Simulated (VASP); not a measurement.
# RhPb (P4/nmm) in VASP: relaxation of cell and atoms with r2SCAN

Aim: the relaxation of cell and atoms of RhPb with r2SCAN.

Program: VASP 6.6.1. These are calculated values, not measurements. Logs are shortened: lines on timing, memory, paths and dates and some standing lists are left out, and cuts for length are marked.

**1. The cell of the first run**

It takes space group P4/nmm (No. 129, tetragonal). The conventional cell has a = 4.194 Å, b = 4.194 Å, c = 5.299 Å, α = 90.00°, β = 90.00°, γ = 90.00°. Pb (site symmetry 4mm) has 4 Rh at 2.44 Å within 3.2 Å. Rh (site symmetry -4m2) has 4 Pb at 2.44 Å and 4 Rh at 2.97 Å within 3.2 Å.

**2. Relaxation of cell and atoms, r2SCAN**

POSCAR

```
RhPb
1.0
    4.1938640000      0.0000000000      0.0000000000
    0.0000000000      4.1938640000      0.0000000000
    0.0000000000      0.0000000000      5.2993120000
Pb Rh
2 2
Direct
    0.0000000000      0.5000000000      0.2351000000
    0.5000000000      0.0000000000      0.7649000000
    0.0000000000      0.0000000000      0.0000000000
    0.5000000000      0.5000000000      0.0000000000
```

INCAR.step1

```
PREC = Accurate
ENCUT = 550
ISMEAR = 0
SIGMA = 0.0317
LREAL = False
LASPH = True
NELM = 120
GGA = PE
ALGO = Normal
EDIFF = 1E-5
LWAVE = True
LCHARG = False
GGA_COMPAT = False
IBRION = 2
ISIF = 3
EDIFFG = -0.005
NELMIN = 4
NSW = 100
```

INCAR.step2

```
PREC = Accurate
ENCUT = 550
EDIFF = 1E-7
ISMEAR = 0
SIGMA = 0.0317
LREAL = False
LASPH = True
NELM = 120
ALGO = Normal
ISIF = 3
LWAVE = False
LCHARG = False
METAGGA = R2SCAN
LMIXTAU = True
IBRION = 2
NSW = 100
EDIFFG = -0.01
ISTART = 1
GGA_COMPAT = False
NELMIN = 4
```

KPOINTS

```
Automatic mesh
0
Gamma
  6 6 6
```

Potentials or basis: VASP PAW PBE potentials, release 64 (Pb_d, Rh_pv).

Launch:

```bash
$ cat potpaw_PBE.64/Pb_d/POTCAR potpaw_PBE.64/Rh_pv/POTCAR > POTCAR
$ cp INCAR.step1 INCAR
$ mpirun -np 1 vasp_std > vasp.out
$ cp INCAR.step2 INCAR
$ mpirun -np 1 vasp_std > vasp.out
```

OUTCAR:

```text
PREC = Accurate
   ENCUT = 550
   EDIFF = 1E-7
   ISMEAR = 0
   LREAL = False
   LASPH = True
   NELM = 120
   ISIF = 3
   METAGGA = R2SCAN
   IBRION = 2
   NSW = 100
   EDIFFG = -0.01
   ISTART = 1
   NELMIN = 4

 ion  position               nearest neighbor table
   1  0.000  0.500  0.235-   3 2.44   4 2.44   3 2.44   4 2.44   2 3.87   2 3.87   2 3.87   2 3.87
                             2 4.08   2 4.08   2 4.08   2 4.08
   2  0.500  0.000  0.765-   3 2.44   4 2.44   4 2.44   3 2.44   1 3.87   1 3.87   1 3.87   1 3.87
                             1 4.08   1 4.08   1 4.08   1 4.08
   3  0.000  0.000  0.000-   1 2.44   2 2.44   1 2.44   2 2.44   4 2.97   4 2.97   4 2.97   4 2.97

   4  0.500  0.500  0.000-   1 2.44   2 2.44   2 2.44   1 2.44   3 2.97   3 2.97   3 2.97   3 2.97

  LATTYP: Found a simple tetragonal cell.
 ALAT       =     4.1938640000
 C/A-ratio  =     1.2635869928

  Lattice vectors:

 A1 = (   4.1938640000,   0.0000000000,   0.0000000000)
 A2 = (   0.0000000000,   4.1938640000,   0.0000000000)
 A3 = (   0.0000000000,   0.0000000000,   5.2993120000)

Analysis of symmetry for initial positions (statically):
=====================================================================
 Subroutine PRICEL returns:
 Original cell was already a primitive cell.

 Routine SETGRP: Setting up the symmetry group for a
 simple tetragonal supercell.

 Subroutine GETGRP returns: Found 16 space group operations
 (whereof  8 operations were pure point group operations)
 out of a pool of 16 trial point group operations.

The static configuration has the point symmetry D_2d.
 The point group associated with its full space group is D_4h.

Analysis of symmetry for dynamics (positions and initial velocities):
=====================================================================
 Subroutine PRICEL returns:
 Original cell was already a primitive cell.

 Routine SETGRP: Setting up the symmetry group for a
 simple tetragonal supercell.

 Subroutine GETGRP returns: Found 16 space group operations
 (whereof  8 operations were pure point group operations)
 out of a pool of 16 trial point group operations.

The dynamic configuration has the point symmetry D_2d.
 The point group associated with its full space group is D_4h.

 Subroutine INISYM returns: Found 16 space group operations
 (whereof  8 operations are pure point group operations),
 and found     1 'primitive' translations

----------------------------------------------------------------------------------------
[... 91 lines left out ...]
   ISPIN  =      1    spin polarized calculation?
   LNONCOLLINEAR =      F non collinear calculations
   LSORBIT =      F    spin-orbit coupling
   LASPH  =      T    aspherical Exc in radial PAW
   ENCUT  =  550.0 eV  40.42 Ry    6.36 a.u.   8.02  8.02 10.13*2*pi/ulx,y,z
   NELM   =    120;   NELMIN=  4; NELMDL=  0     # of ELM steps
   EDIFF  = 0.1E-06   stopping-criterion for ELM
   LREAL  =      F    real-space projection
   EDIFFG = -.1E-01   stopping-criterion for IOM
   NSW    =    100    number of steps for IOM
   IBRION =      2    ionic relax: 0-MD 1-quasi-New 2-CG
   NFREE  =      1    steps in history (QN), initial steepest desc. (CG)
   ISIF   =      3    stress and relaxation
   ISYM   =      2    0-nonsym 1-usesym 2-fastsym
   POTIM  = 0.5000    time-step for ionic-motion
   TEBEG  =    0.0;   TEEND  =   0.0 temperature during run
   PSTRESS=    0.0 pullay stress
   NELECT =      58.0000    total number of electrons
   NUPDOWN=      -1.0000    fix difference up-down
   EMIN   =  10.00;   EMAX   =-10.00  energy-range for DOS
   EFERMI =   0.00;   METHOD = LEGACY
   ISMEAR =     0;   SIGMA  =   0.03  broadening in eV -4-tet -1-fermi 0-gaus
   EFERMI_NEDOS =   21; number of points for ismear=-14 and -15
   IALGO  =     38    algorithm
   IMIX   =      4    mixing-type and parameters
     AMIX     =   0.40;   BMIX     =  1.00
     AMIX_MAG =   1.60;   BMIX_MAG =  1.00
  volume/ion in A,a.u.               =      23.30       157.25
  Fermi-wavevector in a.u.,A,eV,Ry     =   1.397660  2.641194 26.578336  1.953453
  Thomas-Fermi vector in A             =   2.520894
   LORBIT       =      0    0 simple, 1 ext, 2 COOP (PROOUT), +10 PAW based schemes
   METAGGA = R2SCAN    functional components
   LHFCALC =     F    Hartree Fock is set to
   AEXX    =    0.0000 exact exchange contribution
   IVDW    =     0    specifies the selected vdW correction
   LEPSILON=     F    determine dielectric tensor
   LRPA    =     F    only Hartree local field effects (RPA)
 conjugate gradient relaxation of ions
 non-spin polarized calculation
 Gauss-broadening in eV      SIGMA  =   0.03
  energy-cutoff  :      550.00
  volume of cell :       93.21
 maximum number of plane-waves:      2776
   NGX = 17   NGY = 17   NGZ = 21

--------------------------------------- Ionic step        1  -------------------------------------------

 number of electron      57.9999982 magnetization

 Free energy of the ion-electron system (eV)
  ---------------------------------------------------
  ext. energy  EPLUGINS =         0.00000000
  ---------------------------------------------------
  free energy    TOTEN  =      -157.62163355 eV

  energy without entropy =     -157.62021583  energy(sigma->0) =     -157.62092469

------------------------ aborting loop because EDIFF is reached ----------------------------------------

  FORCE on cell =-STRESS in cart. coord.  units (eV):
  Direction    XX          YY          ZZ          XY          YZ          ZX
  --------------------------------------------------------------------------------------
  -------------------------------------------------------------------------------------
  Total       17.9430943     17.9430943     12.6608192      0.0000000      0.0000000      0.0000000
  in kB      308.4322256    308.4322256    217.6327324      0.0000000      0.0000000      0.0000000
  external PRESSURE =     278.1657278 kB  Pullay stress =       0.0000000 kB
[... 1890 lines left out ...]
     33      15.1720      0.00000
     34      15.1720      0.00000

 [... further k-points ...]

[... ionic steps 4 to 37 ...]

--------------------------------------- Ionic step       38  -------------------------------------------

 number of electron      57.9999994 magnetization

------------------------ aborting loop because EDIFF is reached ----------------------------------------
[... 71 lines left out ...]
--------------------------------------- Ionic step       40  -------------------------------------------

 number of electron      57.9999996 magnetization

 Free energy of the ion-electron system (eV)
  ---------------------------------------------------
  ext. energy  EPLUGINS =         0.00000000
  ---------------------------------------------------
  free energy    TOTEN  =      -160.27883762 eV

  energy without entropy =     -160.27631563  energy(sigma->0) =     -160.27757663

 E-fermi :   6.9217     XC(G=0): -11.4547

 val. band max:        6.9063600278   @ k =   0.1667   0.1667   0.5000
 cond. band min:       6.9300574484   @ k =   0.5000   0.3333   0.1667
 fundamental gap:      0.0236974207
 Fermi energy:         6.9217214242
[... 919 lines left out ...]
  FREE ENERGIE OF THE ION-ELECTRON SYSTEM (eV)
  ---------------------------------------------------
  free  energy   TOTEN  =      -160.2788376224 eV

  energy  without entropy=     -160.2763156315  energy(sigma->0) =     -160.27757663

 reached required accuracy - stopping structural energy minimisation
```

OSZICAR.step1:

```text
N       E                     dE             d eps       ncg     rms          rms(c)
DAV:   1     0.790911641840E+03    0.79091E+03   -0.33362E+04  2872   0.218E+03
DAV:   2     0.473248554908E+02   -0.74359E+03   -0.73081E+03  2892   0.607E+02
DAV:   3    -0.157474871561E+02   -0.63072E+02   -0.60472E+02  3054   0.203E+02
[... 235 lines left out ...]
       N       E                     dE             d eps       ncg     rms          rms(c)
DAV:   1    -0.209180439495E+02   -0.51444E-05   -0.10283E-03  3026   0.142E-01    0.708E-03
DAV:   2    -0.209180458453E+02   -0.18958E-05   -0.30365E-05  2164   0.447E-02    0.378E-03
DAV:   3    -0.209180458043E+02    0.40951E-07   -0.23984E-06  1372   0.125E-02    0.222E-03
DAV:   4    -0.209180456927E+02    0.11165E-06   -0.81531E-07  1372   0.759E-03
  23 F= -.20918046E+02 E0= -.20916533E+02  d E =-.553586E-05
```

Wall time 1.6 h (1 thread of Intel Xeon 6975P-C (Granite Rapids), shared host); peak memory 0.3 GiB.

Results:

```
Free energy                           : -160.2788 eV
Relaxed volume                        : 24.26 Å³/atom
Relaxed cell                          : a = 3.777 Å, b = 3.777 Å, c = 6.801 Å, α = 90.00°, β = 90.00°, γ = 90.00°
Space group after relaxing (to 0.1 Å) : P4/nmm (No. 129)
Energy gained by relaxing             : 664.3 meV/atom
Ionic steps                           : 40
Pressure after relaxing               : 0.0 GPa
Largest force after relaxing          : 0.004 eV/Å
Band gap on the k mesh                : zero (bands 29 and 30 overlap by 2.89 eV)
```

Forces in eV/Å, atoms in the order of the input:
```
Pb   0.000  0.000  0.004
Pb   0.000  0.000 -0.004
Rh   0.000  0.000  0.000
Rh   0.000  0.000  0.000
```

Step by step:
| step | energy change (eV) | largest force (eV/Å) | pressure (GPa) | volume (Å³) |
| --- | --- | --- | --- | --- |
| 1 | 0.0000 | 5.2856 | 27.82 | 93.21 |
| 2 | 1.6791 | 1.8314 | -12.27 | 158.97 |
| 3 | -1.6681 | 0.2391 | -3.50 | 113.73 |
| 4 | -1.7013 | 0.5497 | -1.86 | 111.49 |
| 5 | -1.7065 | 0.7524 | -0.77 | 110.15 |
| 6 | -1.7752 | 0.7093 | -0.75 | 108.64 |
| 7 | -1.9541 | 0.6281 | -0.89 | 104.11 |
| 8 | -2.4037 | 0.3645 | -0.70 | 95.05 |
| 9 | -0.8504 | 3.3490 | 17.33 | 77.14 |
| 10 | -2.4747 | 0.0087 | -1.05 | 92.94 |
| 11 | -2.4947 | 0.3857 | -0.48 | 90.62 |
| 12 | -2.4958 | 0.3127 | -0.63 | 91.14 |
| 13 | -2.4808 | 0.0244 | 5.42 | 86.14 |
| 14 | -2.5169 | 0.1595 | 1.69 | 88.99 |
| 15 | -2.5523 | 0.3367 | 0.78 | 89.81 |
| 16 | -2.5563 | 0.7033 | -0.22 | 91.07 |
| 17 | -2.5678 | 0.5090 | 0.20 | 90.45 |
| 18 | -2.5682 | 0.5466 | 0.12 | 90.56 |
| 19 | -2.5972 | 0.4301 | 0.45 | 91.33 |
| 20 | -2.6224 | 0.2731 | 1.11 | 92.40 |
| 21 | -2.6204 | 0.2186 | 3.04 | 94.41 |
| 22 | -2.6327 | 0.0290 | 2.05 | 93.40 |
| 23 | -2.6495 | 0.1297 | 0.39 | 95.81 |
| 24 | -2.6512 | 0.1680 | -0.24 | 96.85 |
| 25 | -2.6544 | 0.0969 | -0.10 | 96.99 |
| 26 | -2.6566 | 0.0249 | 0.17 | 97.21 |
| 27 | -2.6566 | 0.0296 | 0.18 | 97.22 |
| 28 | -2.6568 | 0.0066 | -0.08 | 97.49 |
| 29 | -2.6568 | 0.0085 | -0.06 | 97.47 |
| 30 | -2.6568 | 0.0163 | -0.03 | 97.44 |
| 31 | -2.6569 | 0.0228 | -0.01 | 97.41 |
| 32 | -2.6569 | 0.0359 | 0.04 | 97.35 |
| 33 | -2.6569 | 0.0313 | 0.02 | 97.37 |
| 34 | -2.6569 | 0.0241 | -0.02 | 97.37 |
| 35 | -2.6570 | 0.0089 | -0.11 | 97.36 |
| 36 | -2.6570 | 0.0093 | -0.09 | 97.31 |
| 37 | -2.6571 | 0.0105 | -0.02 | 97.15 |
| 38 | -2.6572 | 0.0124 | 0.10 | 96.83 |
| 39 | -2.6572 | 0.0114 | 0.02 | 97.02 |
| 40 | -2.6572 | 0.0043 | 0.01 | 97.02 |

Final structure:
```
CELL_PARAMETERS angstrom
3.77705 0.00000 0.00000
0.00000 3.77705 0.00000
0.00000 0.00000 6.80079
ATOMIC_POSITIONS crystal
Pb 0.00000 0.50000 0.29801
Pb 0.50000 0.00000 0.70199
Rh 0.00000 0.00000 0.00000
Rh 0.50000 0.50000 0.00000
```

Levels at points of the mesh, in eV from the Fermi level:
| k point | band 26 | band 27 | band 28 | band 29 | band 30 | band 31 | band 32 | band 33 |
| --- | --- | --- | --- | --- | --- | --- | --- | --- |
| (0.00, 0.00, 0.00) | -0.53 | -0.53 | 0.62 | 1.96 | 2.30 | 2.30 | 2.90 | 5.75 |
| (0.50, 0.00, 0.00) | -1.73 | -1.37 | -1.37 | -0.59 | -0.59 | 0.77 | 0.77 | 5.35 |
| (0.50, 0.50, 0.00) | -1.16 | -0.13 | -0.13 | 0.17 | 0.17 | 0.79 | 0.79 | 1.56 |
| (0.00, 0.00, 0.50) | -0.50 | -0.41 | 0.12 | 0.62 | 1.96 | 3.38 | 3.38 | 4.25 |
| (0.50, 0.00, 0.50) | -1.84 | -1.74 | -1.74 | -0.92 | -0.92 | 3.18 | 3.18 | 5.46 |
| (0.50, 0.50, 0.50) | -1.75 | -0.91 | -0.91 | -0.13 | -0.13 | 0.14 | 0.14 | 2.97 |

Caveat: a cell axis changed by over 15 % at a fixed basis, so the end point is rough; the PAW data sets were made with another functional, which shifts forces and pressure a little; spin-orbit coupling is left out, which moves the levels of the heavy elements.

The gap in the log of VASP goes by the Fermi energy; the results here count the filled bands.